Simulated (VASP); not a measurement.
# CaZrN2 (P4/mmm) in VASP: single point with PBEsol

Aim: the single point of CaZrN2 with PBEsol.

Program: VASP 6.6.1. These are calculated values, not measurements. Logs are shortened: lines on timing, memory, paths and dates and some standing lists are left out, and cuts for length are marked.

### 1 Starting point

The structure is tetragonal, space group P4/mmm (No. 123). The conventional cell has a = 3.349 Å, b = 3.349 Å, c = 4.621 Å, α = 90.00°, β = 90.00°, γ = 90.00°. Ca (site symmetry 4/mmm) is surrounded by 6 N at 2.31 to 2.37 Å. N (site symmetry 4/mmm) is surrounded by 2 Ca at 2.31 Å and 4 Zr at 2.37 Å. N (site symmetry 4/mmm) is surrounded by 2 Zr at 2.31 Å and 4 Ca at 2.37 Å. Zr (site symmetry 4/mmm) has 6 N at 2.31 to 2.37 Å as nearest neighbours.

The cell was built by a generator and needn't be a form met in nature.

### 2 Single point, PBEsol

File INCAR:

```
  ALGO = Normal
  EDIFF = 1E-6
  ENCUT = 520
  GGA = PS
  ISIF = 2
  ISMEAR = -1
  LASPH = True
  LCHARG = False
  LREAL = False
  LWAVE = False
  NBANDS = 24
  NELM = 100
  PREC = Accurate
  SIGMA = 0.02
```

File KPOINTS:

```
k-points
0
Gamma
  6 6 4
```

File POSCAR:

```
CaZrN2
1.0
    3.3491255339      0.0000000000      0.0000000000
    0.0000000000      3.3491255339      0.0000000000
    0.0000000000      0.0000000000      4.6214201287
Ca N Zr
1 2 1
Direct
    0.0000000000      0.0000000000      0.0000000000
    0.0000000000      0.0000000000      0.5000000000
    0.5000000000      0.5000000000      0.0000000000
    0.5000000000      0.5000000000      0.5000000000
```

Potentials or basis: VASP PAW PBE potentials, release 64 (Ca_sv, N, Zr_sv).

Launch:

```
cat potpaw_PBE.64/Ca_sv/POTCAR potpaw_PBE.64/N/POTCAR potpaw_PBE.64/Zr_sv/POTCAR > POTCAR
mpirun -np 1 vasp_std > vasp.out
```

OUTCAR:

```text
EDIFF = 1E-6
   ENCUT = 520
   GGA = PS
   ISIF = 2
   ISMEAR = -1
   LASPH = True
   LREAL = False
   NELM = 100
   PREC = Accurate

 ion  position               nearest neighbor table
   1  0.000  0.000  0.000-   2 2.31   2 2.31   3 2.37   3 2.37   3 2.37   3 2.37   4 3.31   4 3.31
                             4 3.31   4 3.31   4 3.31   4 3.31   4 3.31   4 3.31
   2  0.000  0.000  0.500-   1 2.31   1 2.31   4 2.37   4 2.37   4 2.37   4 2.37
   3  0.500  0.500  0.000-   4 2.31   4 2.31   1 2.37   1 2.37   1 2.37   1 2.37
   4  0.500  0.500  0.500-   3 2.31   3 2.31   2 2.37   2 2.37   2 2.37   2 2.37   1 3.31   1 3.31
                             1 3.31   1 3.31   1 3.31   1 3.31   1 3.31   1 3.31

  LATTYP: Found a simple tetragonal cell.
 ALAT       =     3.3491255339
 C/A-ratio  =     1.3798885954

  Lattice vectors:

 A1 = (   3.3491255339,   0.0000000000,   0.0000000000)
 A2 = (   0.0000000000,   3.3491255339,   0.0000000000)
 A3 = (   0.0000000000,   0.0000000000,   4.6214201287)

Analysis of symmetry for initial positions (statically):
=====================================================================
 Subroutine PRICEL returns:
 Original cell was already a primitive cell.

 Routine SETGRP: Setting up the symmetry group for a
 simple tetragonal supercell.

 Subroutine GETGRP returns: Found 16 space group operations
 (whereof 16 operations were pure point group operations)
 out of a pool of 16 trial point group operations.

The static configuration has the point symmetry D_4h.

Analysis of symmetry for dynamics (positions and initial velocities):
=====================================================================
 Subroutine PRICEL returns:
 Original cell was already a primitive cell.

 Routine SETGRP: Setting up the symmetry group for a
 simple tetragonal supercell.

 Subroutine GETGRP returns: Found 16 space group operations
 (whereof 16 operations were pure point group operations)
 out of a pool of 16 trial point group operations.

The dynamic configuration has the point symmetry D_4h.

 Subroutine INISYM returns: Found 16 space group operations
 (whereof 16 operations are pure point group operations),
 and found     1 'primitive' translations

----------------------------------------------------------------------------------------

                                     Primitive cell

  volume of cell :      51.8368

  direct lattice vectors                    reciprocal lattice vectors
     3.349125534  0.000000000  0.000000000     0.298585404  0.000000000  0.000000000
     0.000000000  3.349125534  0.000000000     0.000000000  0.298585404  0.000000000
     0.000000000  0.000000000  4.621420129     0.000000000  0.000000000  0.216383703

  length of vectors
     3.349125534  3.349125534  4.621420129     0.298585404  0.298585404  0.216383703

  position of ions in fractional coordinates (direct lattice)
     0.000000000  0.000000000  0.000000000
     0.000000000  0.000000000  0.500000000
     0.500000000  0.500000000  0.000000000
     0.500000000  0.500000000  0.500000000

  ion indices of the primitive-cell ions
   primitive index   ion index
                 1           1
                 2           2
                 3           3
                 4           4

----------------------------------------------------------------------------------------

 KPOINTS: k-points

Automatic generation of k-mesh.
 Grid dimensions read from file:
 generate k-points for:    6    6    4

 Generating k-lattice:

  Cartesian coordinates                     Fractional coordinates (reciprocal lattice)
     0.049764234  0.000000000  0.000000000     0.166666667  0.000000000  0.000000000
     0.000000000  0.049764234  0.000000000     0.000000000  0.166666667  0.000000000
     0.000000000  0.000000000  0.054095926     0.000000000  0.000000000  0.250000000

  Length of vectors
     0.049764234  0.049764234  0.054095926

  Shift w.r.t. Gamma in fractional coordinates (k-lattice)
     0.000000000  0.000000000  0.000000000

 Subroutine IBZKPT returns following result:
 ===========================================

 Found     30 irreducible k-points:

 Following reciprocal coordinates:
            Coordinates               Weight
  0.000000  0.000000  0.000000      1.000000
  0.166667  0.000000  0.000000      4.000000
  0.333333  0.000000  0.000000      4.000000
  0.500000  0.000000  0.000000      2.000000
  0.166667  0.166667  0.000000      4.000000
  0.333333  0.166667  0.000000      8.000000
[... 16 lines left out ...]
  0.333333  0.000000  0.500000      4.000000
  0.500000  0.000000  0.500000      2.000000
 [... further k-points ...]
   k-points           NKPTS =     30   k-points in BZ     NKDIM =     30   number of bands    NBANDS=     24
   number of dos      NEDOS =    301   number of ions     NIONS =      4
   total plane-waves  NPLWV =  28224
   dimension x,y,z NGX =    28 NGY =   28 NGZ =   36
   dimension x,y,z NGXF=    56 NGYF=   56 NGZF=   72
   ions per type =               1   2   1
   NGX,Y,Z   is equivalent  to a cutoff of  13.90, 13.90, 12.95 a.u.
   NGXF,Y,Z  is equivalent  to a cutoff of  27.80, 27.80, 25.90 a.u.
 SYSTEM =  unknown system
   PREC   = accura    normal or accurate (medium, high low for compatibility)
   ISTART =      0    job   : 0-new  1-cont  2-samecut
   ICHARG =      2    charge: 1-file 2-atom 10-const
   ISPIN  =      1    spin polarized calculation?
   LNONCOLLINEAR =      F non collinear calculations
   LSORBIT =      F    spin-orbit coupling
   LASPH  =      T    aspherical Exc in radial PAW
   ENCUT  =  520.0 eV  38.22 Ry    6.18 a.u.   6.23  6.23  8.59*2*pi/ulx,y,z
   NELM   =    100;   NELMIN=  2; NELMDL= -5     # of ELM steps
   EDIFF  = 0.1E-05   stopping-criterion for ELM
   LREAL  =      F    real-space projection
   EDIFFG = 0.1E-04   stopping-criterion for IOM
   NSW    =      0    number of steps for IOM
   IBRION =     -1    ionic relax: 0-MD 1-quasi-New 2-CG
   NFREE  =      0    steps in history (QN), initial steepest desc. (CG)
   ISIF   =      2    stress and relaxation
   ISYM   =      2    0-nonsym 1-usesym 2-fastsym
   POTIM  = 0.5000    time-step for ionic-motion
   TEBEG  =    0.0;   TEEND  =   0.0 temperature during run
   PSTRESS=    0.0 pullay stress
   NELECT =      32.0000    total number of electrons
   NUPDOWN=      -1.0000    fix difference up-down
   EMIN   =  10.00;   EMAX   =-10.00  energy-range for DOS
   EFERMI =   0.00;   METHOD = LEGACY
   ISMEAR =    -1;   SIGMA  =   0.02  broadening in eV -4-tet -1-fermi 0-gaus
   EFERMI_NEDOS =   21; number of points for ismear=-14 and -15
   IALGO  =     38    algorithm
   IMIX   =      4    mixing-type and parameters
     AMIX     =   0.40;   BMIX     =  1.00
     AMIX_MAG =   1.60;   BMIX_MAG =  1.00
  volume/ion in A,a.u.               =      12.96        87.45
  Fermi-wavevector in a.u.,A,eV,Ry     =   1.393944  2.634173 26.437214  1.943080
  Thomas-Fermi vector in A             =   2.517541
   LORBIT       =      0    0 simple, 1 ext, 2 COOP (PROOUT), +10 PAW based schemes
   GGA     = PS    functional components
   LHFCALC =     F    Hartree Fock is set to
   AEXX    =    0.0000 exact exchange contribution
   IVDW    =     0    specifies the selected vdW correction
   LEPSILON=     F    determine dielectric tensor
   LRPA    =     F    only Hartree local field effects (RPA)
 non-spin polarized calculation
  energy-cutoff  :      520.00
  volume of cell :       51.84
 maximum number of plane-waves:      1417
 NGX is ok and might be reduce to    28
   NGX = 13   NGY = 13   NGZ = 17

 number of electron      32.0000000 magnetization

 Free energy of the ion-electron system (eV)
  ---------------------------------------------------
  ext. energy  EPLUGINS =         0.00000000
  ---------------------------------------------------
  free energy    TOTEN  =       -34.08989214 eV

  energy without entropy =      -34.08835551  energy(sigma->0) =      -34.08912383

 E-fermi :   6.4847     XC(G=0): -11.7783

 val. band max:        6.4836622234   @ k =   0.1667   0.1667   0.0000
 cond. band min:       6.5952936280   @ k =   0.0000   0.0000   0.0000
 fundamental gap:      0.1116314046
 Fermi energy:         6.4847456692

 k-point     1 :       0.0000    0.0000    0.0000
  band No.  band energies     occupation
      1     -42.0622      2.00000
      2     -30.7034      2.00000
      3     -20.0449      2.00000
      4     -20.0032      2.00000
      5     -20.0032      2.00000
      6     -12.1380      2.00000
[... 16 lines left out ...]
     23      11.6438      0.00000
     24      14.6773      0.00000

 k-point     2 :       0.1667    0.0000    0.0000
  band No.  band energies     occupation
      1     -42.0545      2.00000
      2     -30.6920      2.00000
      3     -20.1147      2.00000
      4     -20.0325      2.00000
      5     -19.9893      2.00000
      6     -12.1320      2.00000
[... 16 lines left out ...]
     23      12.3064      0.00000
     24      14.0897      0.00000

 k-point     3 :       0.3333    0.0000    0.0000
  band No.  band energies     occupation
      1     -42.0391      2.00000
      2     -30.6691      2.00000
      3     -20.3297      2.00000
      4     -20.0076      2.00000
      5     -19.9614      2.00000
      6     -12.3454      2.00000
[... 16 lines left out ...]
     23      13.4192      0.00000
     24      13.9419      0.00000

 k-point     4 :       0.5000    0.0000    0.0000
  band No.  band energies     occupation
      1     -42.0314      2.00000
      2     -30.6576      2.00000
      3     -20.4335      2.00000
      4     -19.9951      2.00000
      5     -19.9474      2.00000
      6     -12.5100      2.00000
[... 16 lines left out ...]
     23      13.7191      0.00000
     24      15.2961      0.00000

 k-point     5 :       0.1667    0.1667    0.0000
  band No.  band energies     occupation
      1     -42.0469      2.00000
      2     -30.6807      2.00000
      3     -20.1087      2.00000
      4     -20.0866      2.00000
      5     -20.0209      2.00000
      6     -12.1236      2.00000
[... 451 lines left out ...]
 k-point    22 :       0.1667    0.0000    0.5000
  band No.  band energies     occupation
      1     -42.0539      2.00000
      2     -30.6920      2.00000
      3     -20.1166      2.00000
      4     -20.0609      2.00000
      5     -19.9872      2.00000
      6     -12.3714      2.00000
[... 16 lines left out ...]
     23      14.2203      0.00000
     24      14.3369      0.00000

 k-point    23 :       0.3333    0.0000    0.5000
  band No.  band energies     occupation
      1     -42.0386      2.00000
      2     -30.6672      2.00000
      3     -20.3394      2.00000
      4     -20.0493      2.00000
      5     -19.9598      2.00000
      6     -12.2835      2.00000
[... 16 lines left out ...]
     23      14.1126      0.00000
     24      14.6962      0.00000

 k-point    24 :       0.5000    0.0000    0.5000
  band No.  band energies     occupation
      1     -42.0309      2.00000
      2     -30.6548      2.00000
      3     -20.4468      2.00000
      4     -20.0435      2.00000
      5     -19.9460      2.00000
      6     -12.4290      2.00000
[... 16 lines left out ...]
     23      14.5839      0.00000
     24      14.6254      0.00000

 [... further k-points ...]
[... 5 lines left out ...]
  --------------------------------------------------------------------------------------
  -------------------------------------------------------------------------------------
  Total       -1.3029125     -1.3029125     -0.9118276      0.0000000      0.0000000      0.0000000
  in kB      -40.2705465    -40.2705465    -28.1828554      0.0000000      0.0000000      0.0000000
  external PRESSURE =     -36.2413162 kB  Pullay stress =       0.0000000 kB

 VOLUME and BASIS-vectors are now :
 -----------------------------------------------------------------------------
  energy-cutoff  :      520.00
  volume of cell :       51.84
      direct lattice vectors                 reciprocal lattice vectors
     3.349125534  0.000000000  0.000000000     0.298585404  0.000000000  0.000000000
     0.000000000  3.349125534  0.000000000     0.000000000  0.298585404  0.000000000
     0.000000000  0.000000000  4.621420129     0.000000000  0.000000000  0.216383703

 POSITION                                       TOTAL-FORCE (eV/Angst)
 -----------------------------------------------------------------------------------
      0.00000      0.00000      0.00000         0.000000      0.000000      0.000000
      0.00000      0.00000      2.31071         0.000000      0.000000      0.000000
      1.67456      1.67456      0.00000         0.000000      0.000000      0.000000
      1.67456      1.67456      2.31071         0.000000      0.000000      0.000000
 -----------------------------------------------------------------------------------
    total drift:                                0.000000      0.000000      0.000000

  FREE ENERGIE OF THE ION-ELECTRON SYSTEM (eV)
  ---------------------------------------------------
  free  energy   TOTEN  =       -34.0898921450 eV

  energy  without entropy=      -34.0883555070  energy(sigma->0) =      -34.08912383
```

Wall time 23 s (1 thread of Intel Xeon 6975P-C (Granite Rapids), shared host); peak memory 0.19 GiB.

What came out:

- Free energy: -34.0899 eV
- Pressure: -3.6 GPa
- Band gap on the k mesh: none (metal or under the smearing width)

Caveat: the PAW data sets were made with another functional, which shifts forces and pressure a little.
